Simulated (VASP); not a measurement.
# KF: screened Coulomb integrals of an active space by constrained RPA

KF, molecule in box, 2 atoms in the cell.

| Functional | Screened Coulomb integral, mean over all pairs of target states (eV) | Bare Coulomb integral, mean over all pairs (eV) | Time (s) |
|---|---|---|---|
| LDA | 8.51 | 12.81 | 64 |
| PBE | 8.43 | 12.80 | 66 |
| r2SCAN | 8.84 | 12.83 | 99 |
| PBE0 | 9.17 | 12.83 | 71 |
| HSE06 | 9.01 | 12.84 | 86 |

Limits: the cutoff lies under the usual one of these potentials, so the numbers hold a basis-set error; states of equal energy are mixed arbitrarily, so only means over all pairs are fixed, not single integrals; state 3 reaches far out, so the box's size bears on the integrals with it; the molecule sits in a small periodic box, and no larger one was tried.

## Input of the first row

INCAR.step1:
```
ENCUT = 420
PREC = Accurate
ISMEAR = -1
SIGMA = 0.02
LASPH = T
EDIFF = 1E-7
GGA = CA
ALGO = Normal
NELM = 150
LWAVE = T
LCHARG = F
```

INCAR.step2, as INCAR.step1 but for:
```
- ALGO = Normal
- NELM = 150
+ ALGO = Exact
+ NELM = 1
+ NBANDS = 128
+ LOPTICS = T
```

INCAR.step3:
```
ENCUT = 420
PREC = Accurate
ISMEAR = -1
SIGMA = 0.02
LASPH = T
GGA = CA
ALGO = CRPA
NBANDS = 128
ENCUTGW = 90
PRECFOCK = Fast
LOCALIZED_BASIS = BLOCH
LWAVE = F
LCHARG = F
NCRPA_BANDS = 7 8 9
NTARGET_STATES = 7 8 9
```

KPOINTS:
```
k-points
0
Gamma
  1 1 1
```

POSCAR:
```
KF
1.0
    6.8600000000      0.0000000000      0.0000000000
    0.0000000000      5.6600000000      0.0000000000
    0.0000000000      0.0000000000      5.9400000000
F K
1 1
Direct
    0.6357653000      0.4412897500      0.5788468000
    0.3642347000      0.5587102500      0.4211532000
```

Commands (each step's output is kept before the next begins):
```
cat potpaw_LDA.64/F_GW/POTCAR potpaw_LDA.64/K_sv_GW/POTCAR > POTCAR
cp INCAR.step1 INCAR
mpirun -np 4 vasp_std > vasp.out
cp INCAR.step2 INCAR
mpirun -np 4 vasp_std > vasp.out
cp INCAR.step3 INCAR
mpirun -np 4 vasp_std > vasp.out
```

Changes of the last row against the first:
```
(all steps)
- GGA = CA
+ GGA = PE
+ LHFCALC = True
+ HFSCREEN = 0.2
- cat potpaw_LDA.64/F_GW/POTCAR potpaw_LDA.64/K_sv_GW/POTCAR > POTCAR
+ cat potpaw_PBE.64/F_GW/POTCAR potpaw_PBE.64/K_sv_GW/POTCAR > POTCAR
```

VASP 6.6.1 took 64 s on 4 cores (Intel Xeon Platinum 8488C (Sapphire Rapids)), a shared host.
